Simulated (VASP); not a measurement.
Elastic constants (GPa) of a crystal from PBEsol GGA, VASP's PBE PAW potentials (set 64) (VASP):

|  | xx | yy | zz | yz | xz | xy |
|---|---|---|---|---|---|---|
| xx | 595.4 | 109.2 | 109.2 | 0.0 | 0.0 | 0.0 |
| yy | 109.2 | 595.4 | 109.2 | 0.0 | 0.0 | 0.0 |
| zz | 109.2 | 109.2 | 595.4 | 0.0 | 0.0 | 0.0 |
| yz | 0.0 | 0.0 | 0.0 | 73.4 | 0.0 | 0.0 |
| xz | 0.0 | 0.0 | 0.0 | 0.0 | 73.4 | 0.0 |
| xy | 0.0 | 0.0 | 0.0 | 0.0 | 0.0 | 73.4 |

Question: Work out the Voigt, Reuss and Hill moduli, Young's modulus and Poisson's ratio.

Answer: All eigenvalues are positive (smallest 73.4 GPa), so the crystal is stable against small uniform strains; this says nothing of other phases or of phonons away from Γ. K_V = (C11+C22+C33+2(C12+C13+C23))/9 = (1786.2 + 2×327.6)/9 = 271.3 GPa; G_V = (1786.2 − 327.6 + 3×220.2)/15 = 141.3 GPa. From the compliances, K_R = 271.3 GPa and G_R = 101.8 GPa. Hill: K = 271.3 GPa, G = 121.6 GPa, E = 9KG/(3K+G) = 317.3 GPa, ν = (3K−2G)/(2(3K+G)) = 0.305. K/G = 2.23, above Pugh's 1.75; universal anisotropy A^U = 1.94.

Question: With a density of 11.05 g/cm³, what are the mean sound speeds?

Answer: v_l = √((K+4G/3)/ρ) = 6.26 km/s and v_t = √(G/ρ) = 3.32 km/s. The crystal is HfO2 (fluorite), cubic.

The compound is HfO2 in the fluorite structure, the high-temperature cubic form, which is unstable at 0 K; the monoclinic form is the stable one. It was relaxed first.
